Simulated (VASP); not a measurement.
A run of VASP 6.6.1 is set up as follows.

File INCAR:

```
SYSTEM = Li
PREC = Accurate ; ENCUT = 520
EDIFF = 1E-7 ; ISMEAR = 0
SIGMA = 0.1 ; LREAL = .FALSE.
LASPH = .TRUE. ; NELM = 100
ALGO = Normal ; ISIF = 2
LWAVE = .FALSE. ; LCHARG = .TRUE.
GGA = PE ; LELF = .TRUE.
LVHAR = .TRUE. ; NBANDS = 12
```

The input KPOINTS:

```
regular mesh
0
G
  4 4 4
  0 0 0
```

The input POSCAR:

```
Li
1.0
    4.1117682000      0.0000000000      0.0000000000
    0.0000000000      4.1117682000      0.0000000000
    0.0000000000      0.0000000000      4.1117682000
Li
3
Direct
    0.0000000000      0.5000000000      0.5000000000
    0.5000000000      0.0000000000      0.5000000000
    0.5000000000      0.5000000000      0.0000000000
```

Potentials or basis: VASP PAW PBE potentials, release 64 (Li_sv).

Command:

```console
$ cat potpaw_PBE.64/Li_sv/POTCAR > POTCAR
$ mpirun -np 1 vasp_std > vasp.out
```

Question: Estimate the band gap on the k mesh.

Answer: None (metal or under the smearing width).

Caveat: the k mesh is coarse (spacing up to 0.38 Å⁻¹), so the values aren't converged.

The PBE single point behind this (3 atoms in its input) took 3.8 s on one MPI rank of Intel Xeon 6975P-C (Granite Rapids). The host was shared with other jobs, which can slow a run.
